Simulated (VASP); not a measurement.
Calculation: PBE GGA with D3 dispersion (zero damping), VASP's PBE PAW potentials (set 64) (plane waves; VASP).

VASP ran on this input.

**INCAR**
```
SYSTEM=ZnO
LREAL=.False.   # projection in real space or not
NSW=60   # most ionic steps
ENCUT=520   # plane-wave cut-off (eV)
IVDW=11   # D3, zero damping
IBRION=2   # conjugate gradients
PREC=Accurate
SIGMA=0.05
ISIF=3   # ions, shape and volume
LMAXMIX=4   # l cut-off of mixed one-centre charges
ISMEAR=0
EDIFFG=-0.02   # ionic stop
NELM=100   # most electronic steps
LCHARG=.False.
ALGO=Normal   # blocked Davidson
LASPH=.True.
EDIFF=1E-6   # SCF stop (eV)
GGA=PE   # PBE
LWAVE=.False.
```

File POSCAR:
```
ZnO
1
    1.6406095357    -2.8416195216     0.0000000000
    1.6406095357     2.8416195216    -0.0000000000
   -0.0000000000    -0.0000000000     5.2604139921
Zn O
2 2
Direct
  0.6666670000   0.3333330000   0.5002624253
  0.3333330000   0.6666670000   0.0002624253
  0.6666670000   0.3333330000   0.8817375747
  0.3333330000   0.6666670000   0.3817375747
```

KPOINTS:
```
K-points
0
gamma
  7 7 4
```

POTCAR, in this order: Zn O (PBE.64 set). Program: vasp_std.

Output of the run:

**OUTCAR**
```
 ion  position               nearest neighbor table
   1  0.667  0.333  0.500-   4 1.99   4 1.99   4 1.99   3 2.01
   2  0.333  0.667  0.000-   3 1.99   3 1.99   3 1.99   4 2.01
   3  0.667  0.333  0.882-   2 1.99   2 1.99   2 1.99   1 2.01
   4  0.333  0.667  0.382-   1 1.99   1 1.99   1 1.99   2 2.01
  LATTYP: Found a hexagonal cell.
 ALAT       =     3.2812194614
 C/A-ratio  =     1.6031887089
 Subroutine PRICEL returns:
 Original cell was already a primitive cell.
 Subroutine GETGRP returns: Found 12 space group operations
The static configuration has the point symmetry C_3v.
 The point group associated with its full space group is C_6v.
The dynamic configuration has the point symmetry C_3v.
 Subroutine INISYM returns: Found 12 space group operations
 Subroutine IBZKPT returns following result:
 Found     24 irreducible k-points:

 Following reciprocal coordinates:
            Coordinates               Weight
  0.000000  0.000000  0.000000      1.000000
  0.142857 -0.000000  0.000000      6.000000
  0.285714  0.000000  0.000000      6.000000
  0.428571 -0.000000  0.000000      6.000000
  0.142857  0.142857  0.000000      6.000000
  0.285714  0.142857  0.000000     12.000000
  0.428571  0.142857  0.000000      6.000000
  0.285714  0.285714  0.000000      6.000000
  0.000000  0.000000  0.250000      2.000000
  0.142857 -0.000000  0.250000     12.000000
  0.285714  0.000000  0.250000     12.000000
  0.428571 -0.000000  0.250000     12.000000
  0.142857  0.142857  0.250000     12.000000
  0.285714  0.142857  0.250000     24.000000
  0.428571  0.142857  0.250000     12.000000
  0.285714  0.285714  0.250000     12.000000
  0.000000  0.000000  0.500000      1.000000
  0.142857 -0.000000  0.500000      6.000000
  0.285714  0.000000  0.500000      6.000000
  0.428571 -0.000000  0.500000      6.000000
  0.142857  0.142857  0.500000      6.000000
  0.285714  0.142857  0.500000     12.000000
  0.428571  0.142857  0.500000      6.000000
  0.285714  0.285714  0.500000      6.000000
   k-points           NKPTS =     24   k-points in BZ     NKDIM =     24   number of bands    NBANDS=     22
   number of dos      NEDOS =    301   number of ions     NIONS =      4
   total plane-waves  NPLWV =  23040
   dimension x,y,z NGX =    24 NGY =   24 NGZ =   40
   dimension x,y,z NGXF=    48 NGYF=   48 NGZF=   80
   ions per type =               2   2
   PREC   = accura    normal or accurate (medium, high low for compatibility)
   ISTART =      0    job   : 0-new  1-cont  2-samecut
   ICHARG =      2    charge: 1-file 2-atom 10-const
   ISPIN  =      1    spin polarized calculation?
   LNONCOLLINEAR =      F non collinear calculations
   LSORBIT =      F    spin-orbit coupling
   INIWAV =      1    electr: 0-lowe 1-rand  2-diag
   ENCUT  =  520.0 eV  38.22 Ry    6.18 a.u.   6.10  6.10  9.78*2*pi/ulx,y,z
   NELM   =    100;   NELMIN=  2; NELMDL= -5     # of ELM steps
   EDIFF  = 0.1E-05   stopping-criterion for ELM
   LREAL  =      F    real-space projection
   NLSPLINE    = F    spline interpolate recip. space projectors
   LMAXMIX     =    4 max onsite mixed and CHGCAR
   VOSKOWN=      0    Vosko Wilk Nusair interpolation
   EDIFFG = -.2E-01   stopping-criterion for IOM
   NSW    =     60    number of steps for IOM
   NBLOCK =      1;   KBLOCK =     60    inner block; outer block
   IBRION =      2    ionic relax: 0-MD 1-quasi-New 2-CG
   NFREE  =      1    steps in history (QN), initial steepest desc. (CG)
   ISIF   =      3    stress and relaxation
   ISYM   =      2    0-nonsym 1-usesym 2-fastsym
   TEIN   =    0.0    initial temperature
   TEBEG  =    0.0;   TEEND  =   0.0 temperature during run
   SMASS  =  -3.00    Nose mass-parameter (am)
   PSTRESS=    0.0 pullay stress
...
```

**OSZICAR**
```
       N       E                     dE             d eps       ncg     rms          rms(c)
DAV:   1     0.285870484226E+03    0.28587E+03   -0.18927E+04  1072   0.237E+03
DAV:   2     0.102078274589E+02   -0.27566E+03   -0.26616E+03  1128   0.437E+02
DAV:   3    -0.204670086313E+02   -0.30675E+02   -0.30152E+02  1224   0.153E+02
DAV:   4    -0.210960883420E+02   -0.62908E+00   -0.62822E+00  1194   0.233E+01
DAV:   5    -0.211007155072E+02   -0.46272E-02   -0.46269E-02  1194   0.195E+00    0.145E+01
DAV:   6    -0.177234669107E+02    0.33772E+01   -0.12045E+01  1832   0.737E+01    0.881E+00
DAV:   7    -0.178924127113E+02   -0.16895E+00   -0.26712E+00  1144   0.196E+01    0.529E+00
DAV:   8    -0.179185944819E+02   -0.26182E-01   -0.84188E-01  1596   0.924E+00    0.182E+00
DAV:   9    -0.178532092313E+02    0.65385E-01   -0.19220E-01  1640   0.798E+00    0.345E-01
DAV:  10    -0.178570001096E+02   -0.37909E-02   -0.58139E-02  1092   0.176E+00    0.152E-01
DAV:  11    -0.178569676064E+02    0.32503E-04   -0.16033E-03  1540   0.549E-01    0.364E-02
DAV:  12    -0.178570268418E+02   -0.59235E-04   -0.16626E-04  1428   0.261E-01    0.350E-02
DAV:  13    -0.178570205616E+02    0.62802E-05   -0.41174E-05  1386   0.138E-01    0.124E-02
DAV:  14    -0.178570212220E+02   -0.66041E-06   -0.15633E-05  1140   0.429E-02    0.501E-03
DAV:  15    -0.178570206228E+02    0.59921E-06   -0.17155E-06   768   0.146E-02
   1 F= -.18671355E+02 E0= -.18671355E+02  d E =-.186714E+02
       N       E                     dE             d eps       ncg     rms          rms(c)
DAV:   1    -0.178573987086E+02   -0.37749E-03   -0.34443E-02  1056   0.170E+00    0.154E-01
DAV:   2    -0.178571020088E+02    0.29670E-03   -0.12009E-03  1294   0.620E-01    0.847E-02
DAV:   3    -0.178569766653E+02    0.12534E-03   -0.86661E-05  1472   0.153E-01    0.335E-02
DAV:   4    -0.178569575594E+02    0.19106E-04   -0.43537E-05  1360   0.826E-02    0.490E-03
DAV:   5    -0.178569581525E+02   -0.59315E-06   -0.78018E-06  1098   0.307E-02
   2 F= -.18671549E+02 E0= -.18671549E+02  d E =-.193962E-03
       N       E                     dE             d eps       ncg     rms          rms(c)
DAV:   1    -0.178603083603E+02   -0.33508E-02   -0.30054E-01  1056   0.502E+00    0.456E-01
DAV:   2    -0.178576694343E+02    0.26389E-02   -0.10530E-02  1286   0.182E+00    0.249E-01
DAV:   3    -0.178565824183E+02    0.10870E-02   -0.75415E-04  1478   0.455E-01    0.997E-02
DAV:   4    -0.178564116868E+02    0.17073E-03   -0.38482E-04  1368   0.246E-01    0.145E-02
DAV:   5    -0.178564171694E+02   -0.54826E-05   -0.69084E-05  1098   0.914E-02    0.828E-03
DAV:   6    -0.178564170298E+02    0.13954E-06   -0.22771E-06   790   0.525E-02
   3 F= -.18671769E+02 E0= -.18671769E+02  d E =-.414695E-03
       N       E                     dE             d eps       ncg     rms          rms(c)
DAV:   1    -0.178570569374E+02   -0.63977E-03   -0.22728E-02  1056   0.155E+00    0.120E-01
DAV:   2    -0.178568833073E+02    0.17363E-03   -0.12418E-03  1422   0.584E-01    0.512E-02
DAV:   3    -0.178568508450E+02    0.32462E-04   -0.34651E-05  1492   0.129E-01    0.286E-02
DAV:   4    -0.178568387269E+02    0.12118E-04   -0.22173E-05  1262   0.566E-02    0.475E-03
DAV:   5    -0.178568387161E+02    0.10878E-07   -0.33139E-06   920   0.194E-02
   4 F= -.18671842E+02 E0= -.18671842E+02  d E =-.724815E-04
```

### OUTCAR
```
------------------------ aborting loop because EDIFF is reached ----------------------------------------
 Edisp (eV)   -0.81500
  FORCE on cell =-STRESS in cart. coord.  units (eV):
  Direction    XX          YY          ZZ          XY          YZ          ZX
  --------------------------------------------------------------------------------------
  Total       0.07224     0.07224     0.00721     0.00000     0.00000    -0.00000
  in kB       2.36308     2.36308     0.23585     0.00000     0.00000    -0.00000
  external pressure =        1.65 kB  Pullay stress =        0.00 kB
  volume of cell :       48.98
      direct lattice vectors                 reciprocal lattice vectors
     1.636253848 -2.834075246 -0.000000000     0.305576057 -0.176424391  0.000000000
     1.636253848  2.834075246  0.000000000     0.305576057  0.176424391  0.000000000
    -0.000000000  0.000000000  5.281244569     0.000000000 -0.000000000  0.189349307
  FREE ENERGIE OF THE ION-ELECTRON SYSTEM (eV)
  ---------------------------------------------------
  free  energy   TOTEN  =       -18.6718417223 eV

  energy  without entropy=      -18.6718417223  energy(sigma->0) =      -18.67184172

 reached required accuracy - stopping structural energy minimisation
```
(Selected blocks of OUTCAR.)

**CONTCAR**
```
ZnO
   1.00000000000000
     1.6362538484200928   -2.8340752463400789   -0.0000000000000000
     1.6362538484200928    2.8340752463400789    0.0000000000000000
    -0.0000000000000000    0.0000000000000000    5.2812445686096039
  Zn              O
     2     2
Direct
     0.6666669999999968    0.3333330000000032    0.5012130862248244
     0.3333330000000032    0.6666669999999968    0.0012130862248244
     0.6666669999999968    0.3333330000000032    0.8807869137751735
     0.3333330000000032    0.6666669999999968    0.3807869137751735
```

The compound is ZnO in the wurtzite structure. This run relaxes it. Symmetry was kept, so distortions that lower it aren't found. The start is the result of an earlier pass.
